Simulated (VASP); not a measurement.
Computed with modified Becke-Johnson potential (mBJ), VASP's PBE PAW potentials (set 64) (plane waves; VASP).

A VASP calculation is set up with these files.

**KPOINTS**
```
Automatic mesh
0
Gamma
4 4 4
0 0 0
```

**POSCAR**
```
Cd4Te4
1
    6.6045357157     0.0000000000     0.0000000000
    0.0000000000     6.6045357157     0.0000000000
    0.0000000000     0.0000000000     6.6045357157
Cd Te
4 4
Direct
  0.0000000000   0.0000000000   0.0000000000
  0.5000000000   0.5000000000   0.0000000000
  0.5000000000   0.0000000000   0.5000000000
  0.0000000000   0.5000000000   0.5000000000
  0.2500000000   0.2500000000   0.2500000000
  0.7500000000   0.7500000000   0.2500000000
  0.7500000000   0.2500000000   0.7500000000
  0.2500000000   0.7500000000   0.7500000000
```

**INCAR**
```
SYSTEM = Cd4Te4
PREC = Accurate
ENCUT = 400
EDIFF = 1E-6
NELM = 200
ALGO = Normal
LREAL = .FALSE.
LASPH = .TRUE.
ISMEAR = 0
SIGMA = 0.05
METAGGA = MBJ
LMIXTAU = .TRUE.
LMAXMIX = 4
LWAVE = .FALSE.
LCHARG = .FALSE.
ISIF = 0
```

POTCAR, in this order: Cd Te (PBE.64 set). Program: vasp_std. Read from the step before: WAVECAR.

Output

**OSZICAR**
```
       N       E                     dE             d eps       ncg     rms          rms(c)
DAV:   1     0.237140172559E+04    0.23714E+04   -0.32916E+00   868   0.118E+01    0.487E+00
DAV:   2     0.237120467512E+04   -0.19705E+00   -0.43338E+00   860   0.116E+01    0.826E+00
DAV:   3     0.237100761445E+04   -0.19706E+00   -0.67047E-02   999   0.130E+00    0.944E+00
DAV:   4     0.237276864600E+04    0.17610E+01   -0.44594E-01   860   0.561E+00    0.407E+00
DAV:   5     0.237290158643E+04    0.13294E+00   -0.10618E-01   860   0.179E+00    0.378E+00
DAV:   6     0.237342246379E+04    0.52088E+00   -0.17754E-01   892   0.166E+00    0.240E+00
DAV:   7     0.237365432479E+04    0.23186E+00   -0.83982E-03   898   0.356E-01    0.183E+00
DAV:   8     0.237422176913E+04    0.56744E+00   -0.74162E-02   863   0.132E+00    0.558E-01
DAV:   9     0.237410404044E+04   -0.11773E+00   -0.18869E-02   860   0.911E-01    0.488E-01
DAV:  10     0.237411736884E+04    0.13328E-01   -0.32305E-03   869   0.266E-01    0.461E-01
DAV:  11     0.237419468861E+04    0.77320E-01   -0.21866E-03   884   0.166E-01    0.136E-01
DAV:  12     0.237419353442E+04   -0.11542E-02   -0.16103E-03   860   0.200E-01    0.618E-02
DAV:  13     0.237420324464E+04    0.97102E-02   -0.35182E-04   897   0.736E-02    0.761E-02
DAV:  14     0.237419787593E+04   -0.53687E-02   -0.11846E-04   872   0.609E-02    0.627E-02
DAV:  15     0.237418529696E+04   -0.12579E-01   -0.54079E-05   872   0.556E-02    0.465E-02
DAV:  16     0.237419135018E+04    0.60532E-02   -0.13062E-05   859   0.223E-02    0.252E-02
DAV:  17     0.237419446386E+04    0.31137E-02   -0.43641E-06   713   0.114E-02    0.152E-02
DAV:  18     0.237419935350E+04    0.48896E-02   -0.48128E-06   720   0.114E-02    0.129E-02
DAV:  19     0.237419798431E+04   -0.13692E-02   -0.27653E-06   515   0.137E-02    0.312E-03
DAV:  20     0.237419732256E+04   -0.66176E-03   -0.50512E-07   493   0.456E-03    0.151E-03
DAV:  21     0.237419749964E+04    0.17709E-03   -0.64333E-08   448   0.141E-03    0.115E-03
DAV:  22     0.237419789590E+04    0.39626E-03   -0.28386E-08   448   0.979E-04    0.182E-03
DAV:  23     0.237419767948E+04   -0.21642E-03   -0.61289E-08   439   0.111E-03    0.517E-04
DAV:  24     0.237419761525E+04   -0.64222E-04   -0.11263E-08   439   0.504E-04    0.275E-04
DAV:  25     0.237419756254E+04   -0.52711E-04   -0.22494E-09   439   0.277E-04    0.115E-04
DAV:  26     0.237419754549E+04   -0.17050E-04   -0.41853E-10   439   0.903E-05    0.368E-05
DAV:  27     0.237419753536E+04   -0.10134E-04   -0.45100E-10   439   0.114E-04    0.777E-05
DAV:  28     0.237419754500E+04    0.96420E-05   -0.19066E-10   439   0.735E-05    0.504E-05
DAV:  29     0.237419755513E+04    0.10132E-04   -0.25341E-11   439   0.362E-05    0.253E-05
DAV:  30     0.237419755325E+04   -0.18861E-05   -0.13509E-11   439   0.240E-05    0.290E-05
DAV:  31     0.237419755870E+04    0.54512E-05    0.29329E-12   439   0.130E-05    0.705E-06
DAV:  32     0.237419755657E+04   -0.21289E-05   -0.80983E-12   439   0.143E-05    0.150E-05
DAV:  33     0.237419755904E+04    0.24751E-05   -0.49523E-12   439   0.102E-05    0.287E-06
DAV:  34     0.237419755906E+04    0.12976E-07    0.90042E-12   439   0.474E-06
   1 F= 0.23741976E+04 E0= 0.23741976E+04  d E =-.545413E-14
```

**OUTCAR**
```
------------------------ aborting loop because EDIFF is reached ----------------------------------------
  volume of cell :      288.09
      direct lattice vectors                 reciprocal lattice vectors
     6.604535716  0.000000000  0.000000000     0.151411097  0.000000000  0.000000000
     0.000000000  6.604535716  0.000000000     0.000000000  0.151411097  0.000000000
     0.000000000  0.000000000  6.604535716     0.000000000  0.000000000  0.151411097
  FREE ENERGIE OF THE ION-ELECTRON SYSTEM (eV)
  ---------------------------------------------------
  free  energy   TOTEN  =      2374.1975590573 eV

  energy  without entropy=     2374.1975590573  energy(sigma->0) =     2374.19755906

     CMBJ =    1.0000

     CMBJA=   -0.0120

     CMBJB=    1.0230

     CMBJE=    0.5000

    CMBJ =    1.2423
```
(Selected blocks of OUTCAR.)

File OUTCAR:
```
 val. band max:        1.9365141056   @ k =   0.0000   0.0000   0.0000

 cond. band min:       3.6027570840   @ k =   0.0000   0.0000   0.0000


 Fermi energy:         2.1925123088

 k-point     1 :       0.0000    0.0000    0.0000
  band No.  band energies     occupation
      1      -8.6494      2.00000
      2      -8.2930      2.00000
      3      -8.2930      2.00000
      4      -8.2930      2.00000
      5      -6.2204      2.00000
      6      -6.2204      2.00000
      7      -6.2204      2.00000
      8      -6.0938      2.00000
      9      -6.0938      2.00000
     10      -6.0938      2.00000
     11      -6.0938      2.00000
     12      -6.0938      2.00000
     13      -6.0938      2.00000
     14      -6.0590      2.00000
     15      -6.0590      2.00000
     16      -6.0590      2.00000
     17      -5.9909      2.00000
     18      -5.9909      2.00000
     19      -5.9660      2.00000
     20      -5.9660      2.00000
     21      -5.9660      2.00000
     22      -5.5234      2.00000
     23      -5.5234      2.00000
     24      -5.5234      2.00000
     25      -1.6809      2.00000
     26      -1.6809      2.00000
     27      -1.6809      2.00000
     28       0.4185      2.00000
     29       0.4185      2.00000
     30       0.4185      2.00000
     31       0.4185      2.00000
     32       0.4185      2.00000
     33       0.4185      2.00000
     34       1.9365      2.00000
     35       1.9365      2.00000
     36       1.9365      2.00000
     37       3.6028      0.00000
     38       5.2591      0.00000
     39       5.2591      0.00000
     40       5.2591      0.00000
     41       5.4163      0.00000
     42       5.4163      0.00000
     43       5.4163      0.00000

 k-point     2 :       0.2500    0.0000    0.0000
  band No.  band energies     occupation
      1      -8.5929      2.00000
      2      -8.3397      2.00000
      3      -8.2936      2.00000
      4      -8.2936      2.00000
      5      -6.2034      2.00000
...
```

mBJ is a potential without an energy functional, so only the levels count. Unless said otherwise, spin-orbit coupling is left out, though it shifts the bands of the heavy elements here.

The cell is a supercell. The cell's shape comes from a PBE relaxation.
